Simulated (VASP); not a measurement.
# La2BiSb (Imma) in VASP: single point with LDA+U

Aim: the single point of La2BiSb with LDA+U.

Program: VASP 6.6.1. These are calculated values, not measurements. Logs are shortened: lines on timing, memory, paths and dates and some standing lists are left out, and cuts for length are marked.

### Step 1. The cell of the first run

Symmetry: Imma, No. 74, orthorhombic system. The conventional cell has a = 9.231 Å, b = 13.055 Å, c = 9.231 Å, α = 90.00°, β = 90.00°, γ = 90.00°. Sb (site symmetry 2/m) has 6 La at 3.24 Å within 4.3 Å. Within 4.3 Å of Sb (site symmetry 2/m) lie 6 La at 3.26 Å. Within 4.3 Å of Bi (site symmetry 2/m) lie 6 La at 3.26 Å. Within 4.3 Å of Bi (site symmetry 2/m) lie 6 La at 3.29 Å. La (site symmetry 2) has 3 Sb at 3.24 to 3.26 Å and 3 Bi at 3.26 to 3.29 Å within 4.3 Å. Within 4.3 Å of La (site symmetry mm2) lie 4 Sb at 3.24 to 3.26 Å and 2 Bi at 3.29 Å. La (site symmetry mm2) has 2 Sb at 3.24 Å and 4 Bi at 3.26 to 3.29 Å within 4.3 Å.

### Step 2. Single point, LDA+U

Input file INCAR:

```
PREC = Accurate
ENCUT = 520
EDIFF = 1E-6
ISMEAR = -1
SIGMA = 0.05
LREAL = Auto
LASPH = T
NELM = 150
ALGO = Normal
ISIF = 2
LWAVE = F
LCHARG = F
LMAXMIX = 6
LDAU = T
LDAUTYPE = 2
LDAUL = -1 -1 3
LDAUU = 0 0 6
LDAUJ = 0 0 0
LDAUPRINT = 1
GGA = CA
NBANDS = 98
KPAR = 4
```

Input file KPOINTS:

```
regular mesh
0
Gamma
  4 4 4
```

Input file POSCAR:

```
La2BiSb
1.0
    0.0000000000     -6.5275000000     -6.5275000000
    6.5275000000      6.5275000000      0.0000000000
    6.5275000000      0.0000000000      6.5275000000
Sb Bi La
4 4 8
Direct
    0.2500000000      0.2500000000      0.2500000000
    0.2500000000      0.7500000000      0.7500000000
    0.7500000000      0.2500000000      0.2500000000
    0.7500000000      0.7500000000      0.2500000000
    0.2500000000      0.7500000000      0.2500000000
    0.2500000000      0.2500000000      0.7500000000
    0.7500000000      0.2500000000      0.7500000000
    0.7500000000      0.7500000000      0.7500000000
    0.5016851437     -0.0016851437      0.0016851437
    0.5000000000      0.5000000000      0.0033497249
    0.4983148563      0.0016851437      0.4983148563
    0.5000000000      0.5000000000      0.4966231043
    0.0000000000      0.0000000000      0.0033768957
    0.0016851437      0.4983148563      0.0016851437
    0.0000000000      0.0000000000      0.4966502751
   -0.0016851437      0.5016851437      0.4983148563
```

Potentials or basis: VASP PAW LDA potentials, release 64 (Sb, Bi_d, La).

The run is started by

```console
cat potpaw_LDA.64/Sb/POTCAR potpaw_LDA.64/Bi_d/POTCAR potpaw_LDA.64/La/POTCAR > POTCAR
mpirun -np 4 vasp_std > vasp.out
```

OUTCAR:

```text
PREC = Accurate
   ENCUT = 520
   EDIFF = 1E-6
   ISMEAR = -1
   LREAL = Auto
   LASPH = T
   NELM = 150
   ISIF = 2
   GGA = CA

 ion  position               nearest neighbor table
   1  0.250  0.250  0.250-  11 3.24  14 3.24  13 3.24  12 3.24  10 3.24  15 3.24
   2  0.250  0.750  0.750-   9 3.26  11 3.26  14 3.26  16 3.26  15 3.26  10 3.26
   3  0.750  0.250  0.250-   9 3.26  11 3.26  14 3.26  16 3.26  15 3.26  10 3.26
   4  0.750  0.750  0.250-   9 3.24  16 3.24  13 3.24  12 3.24  15 3.24  10 3.24
   5  0.250  0.750  0.250-   9 3.26  11 3.26  14 3.26  16 3.26  12 3.26  13 3.26
   6  0.250  0.250  0.750-  10 3.29  15 3.29   9 3.29  16 3.29  12 3.29  13 3.29
[... 8 lines left out ...]
  15  0.000  0.000  0.497-   1 3.24   4 3.24   3 3.26   2 3.26   6 3.29   8 3.29
  16  0.998  0.502  0.498-   4 3.24   3 3.26   2 3.26   5 3.26   7 3.26   6 3.29

  LATTYP: Found a face centered cubic cell.
 ALAT       =    13.0550000000

  Lattice vectors:

 A1 = (   0.0000000000,   6.5275000000,   6.5275000000)
 A2 = (   6.5275000000,   0.0000000000,   6.5275000000)
 A3 = (   6.5275000000,   6.5275000000,   0.0000000000)

Analysis of symmetry for initial positions (statically):
=====================================================================
 Subroutine PRICEL returns:
 Original cell was already a primitive cell.

 Routine SETGRP: Setting up the symmetry group for a
 face centered cubic supercell.

 Subroutine GETGRP returns: Found  8 space group operations
 (whereof  4 operations were pure point group operations)
 out of a pool of 48 trial point group operations.

The static configuration has the point symmetry C_2v.
 The point group associated with its full space group is D_2h.

Analysis of symmetry for dynamics (positions and initial velocities):
=====================================================================
 Subroutine PRICEL returns:
 Original cell was already a primitive cell.

 Routine SETGRP: Setting up the symmetry group for a
 face centered cubic supercell.

 Subroutine GETGRP returns: Found  8 space group operations
 (whereof  4 operations were pure point group operations)
 out of a pool of 48 trial point group operations.

The dynamic configuration has the point symmetry C_2v.
 The point group associated with its full space group is D_2h.

 Subroutine INISYM returns: Found  8 space group operations
 (whereof  4 operations are pure point group operations),
 and found     1 'primitive' translations

----------------------------------------------------------------------------------------

                                     Primitive cell

  volume of cell :     556.2508

  direct lattice vectors                    reciprocal lattice vectors
     0.000000000 -6.527500000 -6.527500000     0.076599004 -0.076599004 -0.076599004
     6.527500000  6.527500000  0.000000000     0.076599004  0.076599004 -0.076599004
     6.527500000  0.000000000  6.527500000     0.076599004 -0.076599004  0.076599004

  length of vectors
     9.231279028  9.231279028  9.231279028     0.132673367  0.132673367  0.132673367

  position of ions in fractional coordinates (direct lattice)
[... 102 lines left out ...]
   EDIFFG = 0.1E-04   stopping-criterion for IOM
   NSW    =      0    number of steps for IOM
[... 5 lines left out ...]
   TEBEG  =    0.0;   TEEND  =   0.0 temperature during run
   PSTRESS=    0.0 pullay stress
   NELECT =     168.0000    total number of electrons
   NUPDOWN=      -1.0000    fix difference up-down
   EMIN   =  10.00;   EMAX   =-10.00  energy-range for DOS
   EFERMI =   0.00;   METHOD = LEGACY
   ISMEAR =    -1;   SIGMA  =   0.05  broadening in eV -4-tet -1-fermi 0-gaus
   EFERMI_NEDOS =   21; number of points for ismear=-14 and -15
   IALGO  =     38    algorithm
   IMIX   =      4    mixing-type and parameters
     AMIX     =   0.40;   BMIX     =  1.00
     AMIX_MAG =   1.60;   BMIX_MAG =  1.00
  volume/ion in A,a.u.               =      34.77       234.61
  Fermi-wavevector in a.u.,A,eV,Ry     =   1.098384  2.075646 16.414727  1.206448
  Thomas-Fermi vector in A             =   2.234761
   LORBIT       =      0    0 simple, 1 ext, 2 COOP (PROOUT), +10 PAW based schemes
 LDA+U is selected, type is set to LDAUTYPE =  2
   angular momentum for each species LDAUL =    -1   -1    3
   U (eV)           for each species LDAUU =   0.0  0.0  6.0
   J (eV)           for each species LDAUJ =   0.0  0.0  0.0
   GGA     = CA    functional components
   LHFCALC =     F    Hartree Fock is set to
   AEXX    =    0.0000 exact exchange contribution
   IVDW    =     0    specifies the selected vdW correction
   LEPSILON=     F    determine dielectric tensor
   LRPA    =     F    only Hartree local field effects (RPA)
 non-spin polarized calculation
  energy-cutoff  :      520.00
  volume of cell :      556.25
 maximum number of plane-waves:     15065
 NGX is ok and might be reduce to    70
   NGX = 35   NGY = 35   NGZ = 35

atom =   9  type =  3  l = 3

 onsite density matrix

spin component  1
[... 308 lines left out ...]
  o =  0.0003  v =  0.0001 -1.0000  0.0001  0.0000  0.0000  0.0000  0.0000  0.0000  0.0000  0.0000  0.0000  0.0000  0.0000  0.0000      0.0000  0.0000  0.0000  0.0000  0.0000  0.0000  0.0000  0.0000  0.0000  0.0000  0.0000  0.0000  0.0000  0.0000
  o =  0.0003  v =  0.0000  0.0000  0.0000  0.0000  0.0000  0.0000  0.0000  0.0001 -1.0000  0.0001  0.0000  0.0000  0.0000  0.0000      0.0000  0.0000  0.0000  0.0000  0.0000  0.0000  0.0000  0.0000  0.0000  0.0000  0.0000  0.0000  0.0000  0.0000
  o =  0.0022  v =  0.0000 -0.0000 -0.0000  0.0072 -0.0026 -1.0000 -0.0016  0.0000  0.0000  0.0000  0.0000  0.0000  0.0000  0.0000      0.0000  0.0000  0.0000  0.0000  0.0000  0.0000  0.0000  0.0000  0.0000  0.0000  0.0000  0.0000  0.0000  0.0000
  o =  0.0022  v =  0.0000  0.0000  0.0000  0.0000  0.0000  0.0000  0.0000  0.0000 -0.0000 -0.0000  0.0072 -0.0026 -1.0000 -0.0016      0.0000  0.0000  0.0000  0.0000  0.0000  0.0000  0.0000  0.0000  0.0000  0.0000  0.0000  0.0000  0.0000  0.0000
  o =  0.0022  v = -0.6251 -0.0000  0.7806  0.0000 -0.0000 -0.0000 -0.0000  0.0000  0.0000  0.0000  0.0000  0.0000  0.0000  0.0000      0.0000  0.0000  0.0000  0.0000  0.0000  0.0000  0.0000  0.0000  0.0000  0.0000  0.0000  0.0000  0.0000  0.0000
  o =  0.0022  v =  0.0000  0.0000  0.0000  0.0000  0.0000  0.0000  0.0000 -0.6251 -0.0000  0.7806  0.0000 -0.0000 -0.0000 -0.0000      0.0000  0.0000  0.0000  0.0000  0.0000  0.0000  0.0000  0.0000  0.0000  0.0000  0.0000  0.0000  0.0000  0.0000
  o =  0.0022  v = -0.0000  0.0000  0.0000 -0.0004  0.7850 -0.0030  0.6194  0.0000  0.0000  0.0000  0.0000  0.0000  0.0000  0.0000      0.0000  0.0000  0.0000  0.0000  0.0000  0.0000  0.0000  0.0000  0.0000  0.0000  0.0000  0.0000  0.0000  0.0000
  o =  0.0022  v =  0.0000  0.0000  0.0000  0.0000  0.0000  0.0000  0.0000 -0.0000  0.0000  0.0000 -0.0004  0.7850 -0.0030  0.6194      0.0000  0.0000  0.0000  0.0000  0.0000  0.0000  0.0000  0.0000  0.0000  0.0000  0.0000  0.0000  0.0000  0.0000
  o =  0.0054  v = -0.0000  0.0000 -0.0000  0.9999  0.0097  0.0071 -0.0116  0.0000  0.0000  0.0000  0.0000  0.0000  0.0000  0.0000      0.0000  0.0000  0.0000  0.0000  0.0000  0.0000  0.0000  0.0000  0.0000  0.0000  0.0000  0.0000  0.0000  0.0000
  o =  0.0054  v =  0.0000  0.0000  0.0000  0.0000  0.0000  0.0000  0.0000 -0.0000  0.0000 -0.0000  0.9999  0.0097  0.0071 -0.0116      0.0000  0.0000  0.0000  0.0000  0.0000  0.0000  0.0000  0.0000  0.0000  0.0000  0.0000  0.0000  0.0000  0.0000
  o =  0.0054  v = -0.7806 -0.0002 -0.6251 -0.0000  0.0000 -0.0000 -0.0000  0.0000  0.0000  0.0000  0.0000  0.0000  0.0000  0.0000      0.0000  0.0000  0.0000  0.0000  0.0000  0.0000  0.0000  0.0000  0.0000  0.0000  0.0000  0.0000  0.0000  0.0000
  o =  0.0054  v =  0.0000  0.0000  0.0000  0.0000  0.0000  0.0000  0.0000 -0.7806 -0.0002 -0.6251 -0.0000  0.0000 -0.0000 -0.0000      0.0000  0.0000  0.0000  0.0000  0.0000  0.0000  0.0000  0.0000  0.0000  0.0000  0.0000  0.0000  0.0000  0.0000
  o =  0.0055  v = -0.0000  0.0000 -0.0000  0.0151 -0.6194  0.0005  0.7850  0.0000  0.0000  0.0000  0.0000  0.0000  0.0000  0.0000      0.0000  0.0000  0.0000  0.0000  0.0000  0.0000  0.0000  0.0000  0.0000  0.0000  0.0000  0.0000  0.0000  0.0000
  o =  0.0055  v =  0.0000  0.0000  0.0000  0.0000  0.0000  0.0000  0.0000 -0.0000  0.0000 -0.0000  0.0151 -0.6194  0.0005  0.7850      0.0000  0.0000  0.0000  0.0000  0.0000  0.0000  0.0000  0.0000  0.0000  0.0000  0.0000  0.0000  0.0000  0.0000

 number of electron     168.0000025 magnetization

 Free energy of the ion-electron system (eV)
  ---------------------------------------------------
  ext. energy  EPLUGINS =         0.00000000
  ---------------------------------------------------
  free energy    TOTEN  =       -98.77844810 eV

  energy without entropy =      -98.76011401  energy(sigma->0) =      -98.76928105

 E-fermi :   6.7598     XC(G=0):  -9.7251

 val. band max:        6.7592569578   @ k =  -0.2500   0.2500   0.0000
 cond. band min:       6.7598840187   @ k =   0.0000  -0.2500  -0.2500
 fundamental gap:      0.0006270609
 Fermi energy:         6.7598049131

 k-point     1 :       0.0000    0.0000    0.0000
  band No.  band energies     occupation
      1     -26.1200      2.00000
      2     -26.1032      2.00000
      3     -26.1032      2.00000
      4     -26.1030      2.00000
      5     -26.1019      2.00000
      6     -26.0991      2.00000
[... 1771 lines left out ...]
     95       9.0068      0.00000
     96       9.0105      0.00000
 [bands above 96 left out]

------------------------ aborting loop because EDIFF is reached ----------------------------------------

  FORCE on cell =-STRESS in cart. coord.  units (eV):
  Direction    XX          YY          ZZ          XY          YZ          ZX
  --------------------------------------------------------------------------------------
  -------------------------------------------------------------------------------------
  Total       -5.3110251     -5.3148799     -5.3110251      0.0000000     -0.0000000      0.0161401
  in kB      -15.2974238    -15.3085268    -15.2974238      0.0000000     -0.0000000      0.0464887
  external PRESSURE =     -15.3011248 kB  Pullay stress =       0.0000000 kB

 VOLUME and BASIS-vectors are now :
 -----------------------------------------------------------------------------
  energy-cutoff  :      520.00
  volume of cell :      556.25
      direct lattice vectors                 reciprocal lattice vectors
     0.000000000 -6.527500000 -6.527500000     0.076599004 -0.076599004 -0.076599004
     6.527500000  6.527500000  0.000000000     0.076599004  0.076599004 -0.076599004
     6.527500000  0.000000000  6.527500000     0.076599004 -0.076599004  0.076599004

 POSITION                                       TOTAL-FORCE (eV/Angst)
 -----------------------------------------------------------------------------------
      3.26375      0.00000      0.00000        -0.000000     -0.000000     -0.000000
      9.79125      3.26375      3.26375        -0.000000     -0.000000     -0.000000
      3.26375     -3.26375     -3.26375        -0.000000     -0.000000     -0.000000
      6.52750      0.00000     -3.26375        -0.000000     -0.000000     -0.000000
      6.52750      3.26375      0.00000        -0.000000     -0.000000     -0.000000
      6.52750      0.00000      3.26375        -0.000000     -0.000000     -0.000000
[... 8 lines left out ...]
      3.24188      0.00000      3.24188         0.008999      0.000000      0.008999
      6.52750     -3.24175     -3.26375         0.000000     -0.006580      0.000000
 -----------------------------------------------------------------------------------
    total drift:                                0.000000     -0.000000      0.000000

  FREE ENERGIE OF THE ION-ELECTRON SYSTEM (eV)
  ---------------------------------------------------
  free  energy   TOTEN  =       -98.7784480964 eV

  energy  without entropy=      -98.7601140074  energy(sigma->0) =      -98.76928105
```

Wall time 19 min (4 MPI ranks of Intel Xeon Platinum 8259CL at 2.50GHz (Skylake/Cascade Lake), shared host); peak memory 0.94 GiB.

Results:

- Free energy: -98.7784 eV
- Pressure: -1.5 GPa
- Largest force: 0.013 eV/Å
- Band gap on the k mesh: zero (filled and empty bands touch)

Forces on the atoms (eV/Å):
```
Sb   0.000  0.000  0.000
Sb   0.000  0.000  0.000
Sb   0.000  0.000  0.000
Sb   0.000  0.000  0.000
Bi   0.000  0.000  0.000
Bi   0.000  0.000  0.000
Bi   0.000  0.000  0.000
Bi   0.000  0.000  0.000
La   0.000  0.007  0.000
La  -0.009  0.000 -0.009
La   0.000 -0.007  0.000
La   0.008  0.000  0.008
La  -0.008  0.000 -0.008
La   0.000  0.007  0.000
La   0.009  0.000  0.009
La   0.000 -0.007  0.000
```

Levels at points of the mesh, in eV from the Fermi level:
```
           k point  band 80  band 81  band 82  band 83  band 84  band 85  band 86  band 87  band 88  band 89
(0.00, 0.00, 0.00)    -0.26    -0.24    -0.23    -0.20    -0.20     0.51     0.52     0.52     1.04     1.04
(0.50, 0.00, 0.00)    -1.15    -1.05    -1.05    -1.02    -1.02     1.07     1.07     1.12     1.12     1.17
(0.50, 0.50, 0.50)    -1.12    -1.10    -1.09    -1.00    -0.98     1.03     1.06     1.10     1.15     1.18
(0.50, 0.50, 0.00)    -1.35    -0.31    -0.31    -0.31    -0.30     0.15     0.16     2.00     2.08     2.09
(0.00, 0.50, 0.50)    -1.35    -0.33    -0.33    -0.28    -0.28     0.14     0.17     2.03     2.05     2.06
```

Eigenvalues of the final occupation matrices:
```
     site  spin  trace                         eigenvalues
 site 9 f     1   0.02  0.00 0.00 0.00 0.00 0.01 0.01 0.01
 site 9 f     2   0.02  0.00 0.00 0.00 0.00 0.01 0.01 0.01
site 10 f     1   0.02  0.00 0.00 0.00 0.00 0.01 0.01 0.01
site 10 f     2   0.02  0.00 0.00 0.00 0.00 0.01 0.01 0.01
site 11 f     1   0.02  0.00 0.00 0.00 0.00 0.01 0.01 0.01
site 11 f     2   0.02  0.00 0.00 0.00 0.00 0.01 0.01 0.01
site 12 f     1   0.02  0.00 0.00 0.00 0.00 0.01 0.01 0.01
site 12 f     2   0.02  0.00 0.00 0.00 0.00 0.01 0.01 0.01
site 13 f     1   0.02  0.00 0.00 0.00 0.00 0.01 0.01 0.01
site 13 f     2   0.02  0.00 0.00 0.00 0.00 0.01 0.01 0.01
site 14 f     1   0.02  0.00 0.00 0.00 0.00 0.01 0.01 0.01
site 14 f     2   0.02  0.00 0.00 0.00 0.00 0.01 0.01 0.01
```

Caveat: spin-orbit coupling is left out, which moves the levels of the heavy elements; U without spin polarisation on a metal has little footing; the U is typed as a test and isn't derived for this compound.
